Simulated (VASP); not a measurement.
# InS monolayer and its bilayer

Aim: relax InS monolayer, place its levels against the vacuum, then find how two sheets stack and bind.

Calculated with VASP 6.6.1; PBE with D3(BJ); plane waves and PAW (In, S), in the first sound run; inputs show where later runs differ.

## 1. Starting point

The cell holds 4 atoms: 2 In and 2 S. Its edges and angles: a = 3.920 Å, b = 3.920 Å, c = 22.000 Å, α = 90.0°, β = 90.0°, γ = 120.0°. Vacuum lies along c.

Coordinates:

```xyz
4
Lattice="3.9200 0.0000 0.0000 -1.9600 3.3948 0.0000 0.0000 0.0000 22.0000" Properties=species:S:1:pos:R:3
In    0.0000    2.2632    9.5850
In    0.0000    2.2632   12.4150
S     1.9600    1.1316    8.4100
S     1.9600    1.1316   13.5900
```

## 2. Relaxing the monolayer

The sheet's cell relaxes in its plane with the atoms, while the vacuum is kept.

The input, INCAR:

```
SYSTEM = InS
PREC = Normal
ENCUT = 350
EDIFF = 1E-06
NELM = 120
ISMEAR = 0
SIGMA = 0.03
LREAL = .FALSE.
ALGO = Normal
GGA = PE
IVDW = 12
NBANDS = 15
LORBIT = 11
LWAVE = .FALSE.
LCHARG = .FALSE.
KPAR = 4
IBRION = 2
NSW = 50
ISIF = 3
EDIFFG = -0.015
POTIM = 0.4
IDIPOL = 3
LDIPOL = .TRUE.
DIPOL = 0.5 0.5 0.5
LATTICE_CONSTRAINTS = .TRUE. .TRUE. .FALSE.
```

The input, POSCAR:

```
InS
1.0
    3.9200000000      0.0000000000      0.0000000000
   -1.9600000000      3.3948195828      0.0000000000
    0.0000000000      0.0000000000     22.0000000000
In S
2 2
Direct
    0.3333333333      0.6666666667      0.4356818182
    0.3333333333      0.6666666667      0.5643181818
    0.6666666667      0.3333333333      0.3822727273
    0.6666666667      0.3333333333      0.6177272727
```

The input, KPOINTS:

```
Automatic mesh
0
Gamma
9 9 1
0 0 0
```

Potentials, in the order of the species: In and S (PBE family, release 64).

Launch:

```bash
$ mpirun -np 4 vasp_std
```

The log of the run:

```text
[banner, memory and clock lines left out]
running    4 mpi-ranks, on    1 nodes
 distrk:  each k-point on    1 cores,    4 groups
 distr:  one band on    1 cores,    1 groups

 POSCAR found type information on POSCAR InS
 POSCAR found :  2 types and       4 ions
 LDA part: xc-table for (Slater+PW92), standard interpolation
 POSCAR, INCAR and KPOINTS ok, starting setup
 FFT: planning ... GRIDC
 FFT: planning ... GRID_SOFT
 FFT: planning ... GRID
 WAVECAR not read
 entering main loop
       N       E                     dE             d eps       ncg     rms          rms(c)
DAV:   1     0.108122834399E+03    0.10812E+03   -0.45386E+03   360   0.614E+02
DAV:   2     0.126877264180E+01   -0.10685E+03   -0.10060E+03   519   0.136E+02
DAV:   3    -0.157183799506E+02   -0.16987E+02   -0.16784E+02   451   0.612E+01
DAV:   4    -0.162847148341E+02   -0.56633E+00   -0.56405E+00   508   0.141E+01
DAV:   5    -0.162994501362E+02   -0.14735E-01   -0.14732E-01   486   0.228E+00    0.880E+00
DAV:   6    -0.154886605447E+02    0.81079E+00   -0.14535E+00   472   0.630E+00    0.591E+00
DAV:   7    -0.154372530816E+02    0.51407E-01   -0.51395E-01   451   0.321E+00    0.184E+00
DAV:   8    -0.154262104106E+02    0.11043E-01   -0.55336E-02   486   0.130E+00    0.554E-01
DAV:   9    -0.154259199008E+02    0.29051E-03   -0.87938E-03   472   0.615E-01    0.182E-01
DAV:  10    -0.154260915838E+02   -0.17168E-03   -0.64286E-04   522   0.140E-01    0.112E-01
DAV:  11    -0.154262191472E+02   -0.12756E-03   -0.92437E-05   479   0.575E-02    0.444E-02
DAV:  12    -0.154262482544E+02   -0.29107E-04   -0.28905E-05   493   0.296E-02    0.275E-02
DAV:  13    -0.154262822949E+02   -0.34041E-04   -0.73103E-06   493   0.142E-02    0.141E-02
DAV:  14    -0.154263202433E+02   -0.37948E-04   -0.52669E-06   479   0.129E-02    0.106E-02
DAV:  15    -0.154263471683E+02   -0.26925E-04   -0.80505E-07   390   0.442E-03    0.862E-03
DAV:  16    -0.154263785007E+02   -0.31332E-04   -0.24569E-06   465   0.489E-03    0.419E-03
DAV:  17    -0.154263877270E+02   -0.92263E-05   -0.58311E-07   390   0.361E-03    0.153E-03
DAV:  18    -0.154263916947E+02   -0.39677E-05   -0.82242E-08   362   0.154E-03    0.186E-03
DAV:  19    -0.154263983958E+02   -0.67011E-05   -0.33951E-07   341   0.180E-03    0.802E-04
DAV:  20    -0.154264006515E+02   -0.22557E-05   -0.10550E-07   376   0.942E-04    0.599E-04
DAV:  21    -0.154264012925E+02   -0.64104E-06   -0.31833E-08   369   0.555E-04
   1 F= -.16244181E+02 E0= -.16244181E+02  d E =-.162442E+02
 curvature:   0.00 expect dE= 0.000E+00 dE for cont linesearch  0.000E+00
 trial: gam= 0.00000 g(F)=  0.710E-02 g(S)=  0.698E-03 ort = 0.000E+00 (trialstep = 0.100E+01)
 search vector abs. value=  0.780E-02
 bond charge predicted
       N       E                     dE             d eps       ncg     rms          rms(c)
DAV:   1    -0.154291786962E+02   -0.27780E-02   -0.74360E-02   409   0.146E+00    0.181E-01
DAV:   2    -0.154284356769E+02    0.74302E-03   -0.46266E-03   465   0.411E-01    0.806E-02
DAV:   3    -0.154281816928E+02    0.25398E-03   -0.52256E-04   444   0.124E-01    0.504E-02
DAV:   4    -0.154281212719E+02    0.60421E-04   -0.70204E-05   479   0.486E-02    0.346E-02
DAV:   5    -0.154281080711E+02    0.13201E-04   -0.24987E-05   479   0.256E-02    0.220E-02
DAV:   6    -0.154281077459E+02    0.32518E-06   -0.60907E-06   458   0.143E-02
   2 F= -.16249906E+02 E0= -.16249906E+02  d E =-.572409E-02
[...]
3 F= -.16251400E+02 E0= -.16251400E+02  d E =-.721819E-02
[...]
4 F= -.16252432E+02 E0= -.16252432E+02  d E =-.103188E-02
[...]
5 F= -.16252583E+02 E0= -.16252583E+02  d E =-.118285E-02
[...]
6 F= -.16252581E+02 E0= -.16252581E+02  d E =-.118173E-02
[...]
7 F= -.16252653E+02 E0= -.16252653E+02  d E =-.718506E-04
[...]
8 F= -.16252663E+02 E0= -.16252663E+02  d E =-.819659E-04
 curvature:  -1.00 expect dE=-0.327E-04 dE for cont linesearch -0.285E-08
 trial: gam= 0.34877 g(F)=  0.317E-04 g(S)=  0.108E-05 ort = 0.558E-06 (trialstep = 0.125E+01)
 search vector abs. value=  0.464E-04
 bond charge predicted
       N       E                     dE             d eps       ncg     rms          rms(c)
DAV:   1    -0.154215083169E+02   -0.43387E-03   -0.25464E-03   360   0.262E-01    0.283E-02
DAV:   2    -0.154215172596E+02   -0.89427E-05   -0.14197E-04   444   0.732E-02    0.937E-03
DAV:   3    -0.154215161489E+02    0.11107E-05   -0.46933E-06   483   0.134E-02    0.629E-03
DAV:   4    -0.154215153247E+02    0.82418E-06   -0.50874E-07   292   0.441E-03
   9 F= -.16252693E+02 E0= -.16252693E+02  d E =-.291134E-04
 trial-energy change:   -0.000029  1 .order   -0.000032   -0.000041   -0.000023
 step:   2.9029(harm=  2.9029)  dis= 0.00250  next Energy=   -16.252711 (dE=-0.478E-04)
 reached required accuracy - stopping structural energy minimisation
```

Elapsed: 27 s, on 4 MPI ranks of Intel Xeon 6975P-C (Granite Rapids), shared host; peak memory 0.81 GiB; 1.7 min of CPU time.

The logs omit lines about the potential files and the build; timing stands in the text.

From OUTCAR (step 2):

```text
ion  position               nearest neighbor table
   1  0.333  0.667  0.436-   3 2.55   3 2.55   3 2.55   2 2.83
   2  0.333  0.667  0.564-   4 2.55   4 2.55   4 2.55   1 2.83
   3  0.667  0.333  0.382-   1 2.55   1 2.55   1 2.55
   4  0.667  0.333  0.618-   2 2.55   2 2.55   2 2.55

  LATTYP: Found a hexagonal cell.
 ALAT       =     3.9200000000
 C/A-ratio  =     5.6122448980

 Subroutine GETGRP returns: Found 12 space group operations
 (whereof 12 operations were pure point group operations)

The static configuration has the point symmetry D_3h.

 Found     12 irreducible k-points:

   k-points           NKPTS =     12   k-points in BZ     NKDIM =     12   number of bands    NBANDS=     15

   dimension x,y,z NGX =    18 NGY =   18 NGZ =  108
   dimension x,y,z NGXF=    36 NGYF=   36 NGZF=  216

   ENCUT  =  350.0 eV  25.72 Ry    5.07 a.u.   5.98  5.98 33.56*2*pi/ulx,y,z

   NELECT =      18.0000    total number of electrons

 k-points in reciprocal lattice and weights: Automatic mesh
   0.00000000  0.00000000  0.00000000       0.012
   0.11111111 -0.00000000  0.00000000       0.074
   0.22222222  0.00000000  0.00000000       0.074
   0.33333333 -0.00000000  0.00000000       0.074
   0.44444444  0.00000000  0.00000000       0.074
   0.11111111  0.11111111  0.00000000       0.074
   0.22222222  0.11111111  0.00000000       0.148
   0.33333333  0.11111111  0.00000000       0.148
   0.44444444  0.11111111  0.00000000       0.074
   0.22222222  0.22222222  0.00000000       0.074
   0.33333333  0.22222222  0.00000000       0.148
   0.33333333  0.33333333  0.00000000       0.025

 Edisp (eV)   -0.83159

 dipolmoment           0.000000      0.000000     -0.000000 electrons x Angstroem

 average (electrostatic) potential at core
       1 -44.8042       2 -44.8042       3 -93.6159       4 -93.6159

 E-fermi :  -2.9736

 k-point     1 :       0.0000    0.0000    0.0000
  band No.  band energies     occupation
    ...
      5      -3.8302      2.00000
      6      -3.8302      2.00000
      7      -3.7703      2.00000
      8      -3.7703      2.00000
      9      -3.2058      2.00000
     10      -1.2699      0.00000
     11       0.1645      0.00000
     12       2.4873      0.00000
     13       2.4873      0.00000
     14       2.9082      0.00000
    ...

 k-point     2 :       0.1111   -0.0000    0.0000
  band No.  band energies     occupation
    ...
      5      -4.4099      2.00000
      6      -4.3069      2.00000
      7      -3.9643      2.00000
      8      -3.8898      2.00000
      9      -3.1439      2.00000
     10      -0.7794      0.00000
     11       0.6937      0.00000
     12       1.8095      0.00000
     13       2.5826      0.00000
     14       2.9526      0.00000
    ...

 k-point     3 :       0.2222    0.0000    0.0000
  band No.  band energies     occupation
    ...
      5      -5.3531      2.00000
      6      -4.8824      2.00000
      7      -4.2748      2.00000
      8      -4.1687      2.00000
      9      -3.1425      2.00000
     10      -0.1887      0.00000
     11       0.3992      0.00000
     12       1.9294      0.00000
     13       2.2463      0.00000
     14       2.7006      0.00000
    ...

 Edisp (eV)   -0.83118

  Total      -0.01709    -0.01709     0.05321     0.00000    -0.00000    -0.00000
  in kB      -0.09483    -0.09483     0.29521     0.00000    -0.00000    -0.00000
  external pressure =        0.04 kB  Pullay stress =        0.00 kB

  energy-cutoff  :      350.00
  volume of cell :      288.77
      direct lattice vectors                 reciprocal lattice vectors
     3.893137693  0.000000000  0.000000000     0.256862222  0.148299473  0.000000000
    -1.946568846  3.371556142  0.000000000    -0.000000000  0.296598947  0.000000000
     0.000000000  0.000000000 22.000000000     0.000000000  0.000000000  0.045454545

 POSITION                                       TOTAL-FORCE (eV/Angst)
 -----------------------------------------------------------------------------------
     -0.00000      2.24770      9.60478        -0.000000     -0.000000      0.001611
     -0.00000      2.24770     12.39522        -0.000000     -0.000000     -0.001611
      1.94657      1.12385      8.39965         0.000000     -0.000000     -0.013483
      1.94657      1.12385     13.60035        -0.000000      0.000000      0.013483
 -----------------------------------------------------------------------------------
    total drift:                                0.000005     -0.000003      0.000000

  FREE ENERGIE OF THE ION-ELECTRON SYSTEM (eV)
  ---------------------------------------------------
  free  energy   TOTEN  =       -16.2526925014 eV

  energy  without entropy=      -16.2526925014  energy(sigma->0) =      -16.25269250

 reached required accuracy - stopping structural energy minimisation

 vacuum level on the upper side and lower side of the slab         3.254         3.254

 total charge
# of ion       s       p       d       tot
------------------------------------------
    1        1.194   1.295   0.209   2.699
    2        1.194   1.295   0.209   2.699
    3        1.354   2.342   0.000   3.696
    4        1.354   2.342   0.000   3.696
--------------------------------------------------
tot          5.097   7.274   0.419  12.789

[... 3 further parts left out ...]
```

CONTCAR:

```
InS
   1.00000000000000
     3.8931376929483674    0.0000000000000000    0.0000000000000000
    -1.9465688464741837    3.3715561424897449    0.0000000000000000
     0.0000000000000000    0.0000000000000000   22.0000000000000000
  In              S
     2     2
Direct
     0.3333333332999970    0.6666666667000030    0.4365808121810222
     0.3333333332999970    0.6666666667000030    0.5634191878189779
     0.6666666667000030    0.3333333332999970    0.3818024353094427
     0.6666666667000030    0.3333333332999970    0.6181975646905571
```

The gap is read on the k-mesh alone, so it is an upper bound where the band edges lie off the mesh. The data set In keeps the semicore shell frozen, which is cheaper and a little less accurate. The run keeps the 12 symmetry operations of its start, so it cannot find a distortion of lower symmetry.

The steps of the relaxation:

| step | energy less that of the first step (eV) | largest force (eV/Å) | pressure (GPa) | volume (Å³) |
| --- | --- | --- | --- | --- |
| 1 | 0.0000 | 0.2811 | -0.11 | 292.77 |
| 2 | -0.0057 | 0.1071 | -0.13 | 291.70 |
| 3 | -0.0072 | 0.0627 | -0.14 | 290.70 |
| 4 | -0.0083 | 0.0266 | 0.07 | 287.82 |
| 5 | -0.0084 | 0.0327 | 0.02 | 288.57 |
| 6 | -0.0084 | 0.0334 | 0.01 | 288.63 |
| 7 | -0.0085 | 0.0155 | 0.02 | 288.67 |
| 8 | -0.0085 | 0.0199 | 0.02 | 288.70 |
| 9 | -0.0085 | 0.0135 | 0.00 | 288.77 |

| cell as run | before | after | change |
| --- | --- | --- | --- |
| a (Å) | 3.920 | 3.893 | -0.7 % |
| b (Å) | 3.920 | 3.893 | -0.7 % |

The atoms that moved most (Å, along periodic axes as changes of fractional coordinates times the final cell, across vacuum about the mean position):

| atom | dx | dy | dz | length |
| --- | --- | --- | --- | --- |
| In2 | 0.000 | 0.000 | -0.020 | 0.020 |
| In1 | 0.000 | 0.000 | 0.020 | 0.020 |
| S4 | 0.000 | 0.000 | 0.010 | 0.010 |
| S3 | 0.000 | 0.000 | -0.010 | 0.010 |

Final coordinates:

```xyz
4
Lattice="3.8931 0.0000 0.0000 -1.9466 3.3716 0.0000 0.0000 0.0000 22.0000" Properties=species:S:1:pos:R:3
In    0.0000    2.2477    9.6048
In    0.0000    2.2477   12.3952
S     1.9466    1.1239    8.3997
S     1.9466    1.1239   13.6003
```

This step gave:

- electronic cycles: 60
- electrons: 18
- free energy (TOTEN): -16.25 eV
- Fermi energy: -2.974 eV
- metallic: no
- dipole moment: 0, 0, 0 e·Å
- gap on the k-mesh: 1.853 eV
- least direct gap on the k-mesh: 1.936 eV

The run ended after 9 ionic steps, 0.009 eV below its first step, once forces and stress met EDIFFG = -0.015.

## 3. A second relaxation

The plane waves were chosen for the start cell, so the relaxation is repeated from its end.

INCAR, as its differences from that of step 2:

```diff
@@ -17,3 +17,3 @@
 IBRION = 2
-NSW = 50
+NSW = 30
 ISIF = 3
```

The input, POSCAR:

```
InS
1.0
    3.8931376929      0.0000000000      0.0000000000
   -1.9465688465      3.3715561425      0.0000000000
    0.0000000000      0.0000000000     22.0000000000
In S
2 2
Direct
    0.3333333333      0.6666666667      0.4365808122
    0.3333333333      0.6666666667      0.5634191878
    0.6666666667      0.3333333333      0.3818024353
    0.6666666667      0.3333333333      0.6181975647
```

KPOINTS is that of step 2.

Launch:

```bash
$ mpirun -np 4 vasp_std
```

The log of the run:

```text
[... set-up lines as in an earlier step ...]
 entering main loop
       N       E                     dE             d eps       ncg     rms          rms(c)
DAV:   1     0.104667762865E+03    0.10467E+03   -0.45112E+03   360   0.609E+02
DAV:   2    -0.609004745956E+00   -0.10528E+03   -0.99987E+02   561   0.134E+02
DAV:   3    -0.158164195789E+02   -0.15207E+02   -0.15048E+02   465   0.585E+01
DAV:   4    -0.162842347859E+02   -0.46782E+00   -0.46579E+00   487   0.127E+01
DAV:   5    -0.162959556868E+02   -0.11721E-01   -0.11719E-01   517   0.200E+00    0.883E+00
DAV:   6    -0.154842933790E+02    0.81166E+00   -0.14564E+00   465   0.632E+00    0.594E+00
DAV:   7    -0.154321764632E+02    0.52117E-01   -0.50004E-01   444   0.318E+00    0.186E+00
DAV:   8    -0.154213483715E+02    0.10828E-01   -0.51922E-02   493   0.127E+00    0.550E-01
DAV:   9    -0.154209476349E+02    0.40074E-03   -0.85387E-03   465   0.607E-01    0.184E-01
DAV:  10    -0.154211105282E+02   -0.16289E-03   -0.67766E-04   522   0.143E-01    0.115E-01
DAV:  11    -0.154212273559E+02   -0.11683E-03   -0.84638E-05   479   0.544E-02    0.428E-02
DAV:  12    -0.154212600030E+02   -0.32647E-04   -0.30460E-05   493   0.307E-02    0.263E-02
DAV:  13    -0.154212953877E+02   -0.35385E-04   -0.68035E-06   479   0.139E-02    0.132E-02
DAV:  14    -0.154213438008E+02   -0.48413E-04   -0.52447E-06   486   0.126E-02    0.101E-02
DAV:  15    -0.154213753571E+02   -0.31556E-04   -0.10204E-06   399   0.470E-03    0.978E-03
DAV:  16    -0.154214089708E+02   -0.33614E-04   -0.27702E-06   465   0.537E-03    0.464E-03
DAV:  17    -0.154214178568E+02   -0.88860E-05   -0.62369E-07   397   0.377E-03    0.135E-03
DAV:  18    -0.154214224995E+02   -0.46427E-05   -0.11162E-07   341   0.171E-03    0.184E-03
DAV:  19    -0.154214296122E+02   -0.71127E-05   -0.38236E-07   341   0.190E-03    0.105E-03
DAV:  20    -0.154214318851E+02   -0.22729E-05   -0.11301E-07   376   0.103E-03    0.528E-04
DAV:  21    -0.154214326333E+02   -0.74812E-06   -0.34983E-08   376   0.586E-04
   1 F= -.16252610E+02 E0= -.16252610E+02  d E =-.162526E+02
 curvature:   0.00 expect dE= 0.000E+00 dE for cont linesearch  0.000E+00
 trial: gam= 0.00000 g(F)=  0.143E-04 g(S)=  0.942E-05 ort = 0.000E+00 (trialstep = 0.100E+01)
 search vector abs. value=  0.237E-04
 reached required accuracy - stopping structural energy minimisation
```

The job ended after 7 s (4 MPI ranks; peak memory 0.78 GiB; 26 s of CPU time).

Parts of OUTCAR (step 3):

```text
  LATTYP: Found a hexagonal cell.
 ALAT       =     3.8931376929
 C/A-ratio  =     5.6509688933

The static configuration has the point symmetry D_3h.

 Found     12 irreducible k-points:

   ENCUT  =  350.0 eV  25.72 Ry    5.07 a.u.   5.94  5.94 33.56*2*pi/ulx,y,z

   NELECT =      18.0000    total number of electrons

 dipolmoment           0.000000      0.000000      0.000000 electrons x Angstroem

 E-fermi :  -2.9736

 k-point     1 :       0.0000    0.0000    0.0000
  band No.  band energies     occupation
    ...
      5      -3.8303      2.00000
      6      -3.8303      2.00000
      7      -3.7704      2.00000
      8      -3.7704      2.00000
      9      -3.2058      2.00000
     10      -1.2700      0.00000
     11       0.1644      0.00000
     12       2.4873      0.00000
     13       2.4873      0.00000
     14       2.9127      0.00000
    ...

 k-point     2 :       0.1111   -0.0000    0.0000
  band No.  band energies     occupation
    ...
      5      -4.4100      2.00000
      6      -4.3070      2.00000
      7      -3.9644      2.00000
      8      -3.8899      2.00000
      9      -3.1438      2.00000
     10      -0.7794      0.00000
     11       0.6936      0.00000
     12       1.8095      0.00000
     13       2.5826      0.00000
     14       2.9538      0.00000
    ...

 Edisp (eV)   -0.83118

  Total      -0.02210    -0.02210     0.05177     0.00000    -0.00000     0.00000
  in kB      -0.12261    -0.12261     0.28726     0.00000    -0.00000     0.00000
  external pressure =        0.01 kB  Pullay stress =        0.00 kB

  energy-cutoff  :      350.00
  volume of cell :      288.77
      direct lattice vectors                 reciprocal lattice vectors
     3.893137693  0.000000000  0.000000000     0.256862222  0.148299473  0.000000000
    -1.946568846  3.371556142  0.000000000     0.000000000  0.296598947  0.000000000
     0.000000000  0.000000000 22.000000000     0.000000000  0.000000000  0.045454545

 POSITION                                       TOTAL-FORCE (eV/Angst)
 -----------------------------------------------------------------------------------
     -0.00000      2.24770      9.60478        -0.000000     -0.000000      0.001865
     -0.00000      2.24770     12.39522        -0.000000     -0.000000     -0.001865
      1.94657      1.12385      8.39965        -0.000000     -0.000000     -0.013464
      1.94657      1.12385     13.60035         0.000000      0.000000      0.013464
 -----------------------------------------------------------------------------------
    total drift:                                0.000005     -0.000003      0.000000

  FREE ENERGIE OF THE ION-ELECTRON SYSTEM (eV)
  ---------------------------------------------------
  free  energy   TOTEN  =       -16.2526098100 eV

  energy  without entropy=      -16.2526098100  energy(sigma->0) =      -16.25260981

 vacuum level on the upper side and lower side of the slab         3.251         3.251

 total charge
# of ion       s       p       d       tot
------------------------------------------
    1        1.194   1.295   0.209   2.699
    2        1.194   1.295   0.209   2.699
    3        1.354   2.342   0.000   3.696
    4        1.354   2.342   0.000   3.696
--------------------------------------------------
tot          5.096   7.274   0.419  12.789

[... 5 parts as in an earlier step ...]

[... 6 further parts left out ...]
```

CONTCAR:

```
InS
   1.00000000000000
     3.8931376928999999    0.0000000000000000    0.0000000000000000
    -1.9465688464999999    3.3715561424999998    0.0000000000000000
     0.0000000000000000    0.0000000000000000   22.0000000000000000
  In              S
     2     2
Direct
     0.3333333332999970    0.6666666667000030    0.4365808121999990
     0.3333333332999970    0.6666666667000030    0.5634191878000010
     0.6666666667000030    0.3333333332999970    0.3818024353000027
     0.6666666667000030    0.3333333332999970    0.6181975646999973
```

Little changed from the start: no atom moved by 0.005 Å and no cell edge by 0.1 %.

This step gave:

- electronic cycles: 21

The start already met the threshold, so nothing moved.

(Part 1 of 5 ends here.)

[Lines on the potential files, build, host, timing and source positions are cut from VASP's logs without a mark.]

[Logs are printed without paths, hosts, clocks, repeated set-up lines and the standing remarks that a program may print on its own settings, such as how far it seeks lower states.]

[Hosts, paths, dates, database ids (printed as entryN), source tags and the programs' standing remarks are cut or masked in the printed files.]

[Runs that stopped without an error message from VASP are left out.]

[In band tables of VASP the shares of atoms and orbitals are scaled to a sum of 1 inside the atoms' spheres.]
